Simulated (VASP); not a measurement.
Calculation: PBEsol GGA, VASP's PBE PAW potentials (set 64) (plane waves; VASP 6.6.1).

A VASP calculation is set up with these files.

KPOINTS:
```
Automatic
0
gamma
 7 7 7
0 0 0
```

INCAR:
```
! general
SYSTEM   =  Yb
PREC     =  Accurate
ENCUT    =  300
LREAL    =  .FALSE.   ! projection in real space or not
LASPH    =  .TRUE.   ! aspherical one-centre terms

! electronic loop
EDIFF    =  1E-6   ! SCF stop (eV)
NELM     =  100
ALGO     =  Normal   ! blocked Davidson
LMAXMIX  =  6   ! l cut-off of mixed one-centre charges

! smearing
ISMEAR   =  -1
SIGMA    =  0.1

! functional
GGA      =  PS   ! PBEsol

! ions
ISIF     =  2

! output
LWAVE    =  .FALSE.
LCHARG   =  .FALSE.
```

POSCAR:
```
Yb
1.0
  0.0000000000   2.7518710000   2.7518710000
  2.7518710000   0.0000000000   2.7518710000
  2.7518710000   2.7518710000   0.0000000000
Yb
1
Cart
  0.0000000000   0.0000000000   0.0000000000
```

POTCAR, in this order: Yb_2 (PBE.64 set). Program: vasp_std.

The 4f electrons are frozen in the core of the potential as the full shell of divalent Yb, which carries no moment, so the 4f levels are missing from the bands.

Estimate the energy per atom (σ→0), pressure, band gap (on the k-mesh).

```
Item                                                         Value
------------------------  ----------------------------------------
energy per atom (σ→0)                               -1.725 eV/atom
band gap (on the k-mesh)  none (metal, semimetal or under 0.01 eV)
pressure                                                 -1.55 GPa
```

OSZICAR:
```
...
DAV:   4    -0.173059617369E+01   -0.31920E-04   -0.31919E-04   400   0.982E-02
DAV:   5    -0.173059619254E+01   -0.18845E-07   -0.18812E-07   416   0.313E-03    0.764E+00
DAV:   6    -0.173754210155E+01   -0.69459E-02   -0.10020E-03   384   0.306E-01    0.458E+00
DAV:   7    -0.174173256271E+01   -0.41905E-02   -0.22958E-03   384   0.473E-01    0.423E-02
DAV:   8    -0.174172596317E+01    0.65995E-05   -0.61133E-05   376   0.764E-02    0.174E-02
DAV:   9    -0.174172733163E+01   -0.13685E-05   -0.73509E-06   448   0.255E-02    0.335E-03
DAV:  10    -0.174172659533E+01    0.73630E-06   -0.22304E-06   336   0.118E-02
   1 F= -.17417266E+01 E0= -.17254508E+01  d E =-.325517E-01
```

The structure comes from a computed database's Yb entry; how it stands against other phases isn't given here. The cell was not relaxed at this level. The run is one of a series of settings (GGA = PS against the base run), some of them coarse on purpose.
